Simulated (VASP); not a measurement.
Write the native input for VASP 6.6.1 that does the following.

| Property | Result |
| --- | --- |
| Task | relaxation of cell and atoms |
| Functional | PBE |
| Potentials or basis | VASP PAW PBE potentials, release 64 (Ga_d, Sn_d, Se) |
| Cutoff | 520 eV |
| k mesh | 10 × 10 × 6 |
| Occupations | gaussian, width 0.1 eV |
| Spin | no spin polarisation |
| Further INCAR settings | ALGO = Normal; EDIFF = 1e-07; IBRION = 2; POTIM = 0.3; EDIFFG = -0.005; NSW = 60; ISIF = 3 |

The structure of Ga2SnSe lies in POSCAR:

```
Ga2SnSe                                 
1.0
    4.3976894106     -0.0000000000     -0.0000000000
   -2.1988447103      3.8085107481      0.0000000000
   -0.0000000000      0.0000000000      6.9353761975
  Ga              Sn              Se            
     2     1     1
Direct
     0.0000000000000000    1.0000000000000000    0.0052547897762916
     0.3333333300000021    0.6666666699999979    0.4868433569160906
     0.0000000000000000    1.0000000000000000    0.3940248929313211
     0.3333333300000021    0.6666666699999979    0.8638410603762964
```

The cell was built by a generator and needn't be a form met in nature.

One way to write it, as run:

INCAR

```
SYSTEM = Ga2SnSe
  ALGO = Normal
  EDIFF = 1E-7
  EDIFFG = -0.005
  ENCUT = 520
  GGA = PE
  IBRION = 2
  ISIF = 3
  ISMEAR = 0
  KPAR = 4
  LASPH = .TRUE.
  LCHARG = .FALSE.
  LREAL = .FALSE.
  LWAVE = .FALSE.
  NELM = 120
  NSW = 60
  POTIM = 0.3
  PREC = Accurate
  SIGMA = 0.1
```

KPOINTS

```
k-points
0
G
  10 10 6
  0 0 0
```

Potentials or basis: VASP PAW PBE potentials, release 64 (Ga_d, Sn_d, Se).

The run is started by

```console
$ cat potpaw_PBE.64/Ga_d/POTCAR potpaw_PBE.64/Sn_d/POTCAR potpaw_PBE.64/Se/POTCAR > POTCAR
$ mpirun -np 4 vasp_std > vasp.out
```

Results of the run:

| Item | Value |
| --- | --- |
| Relaxed volume | 29.06 Å³/atom |
| Relaxed cell | a = 4.399 Å, b = 4.399 Å, c = 6.937 Å, α = 90.00°, β = 90.00°, γ = 120.00° |
| Space group after relaxing (to 0.05 Å) | P3m1 (No. 156) |
| Energy gained by relaxing | 0.0 meV/atom |
| Ionic steps | 3 |
| Pressure after relaxing | 0.0 GPa |
| Largest force after relaxing | 0.004 eV/Å |
| Band gap on the k mesh | none (metal or under the smearing width) |

Run time: 57 s on 4 MPI ranks on Intel(R) Xeon(R) 6975P-C (Granite Rapids), on a shared host, peak memory 0.42 GiB a rank.
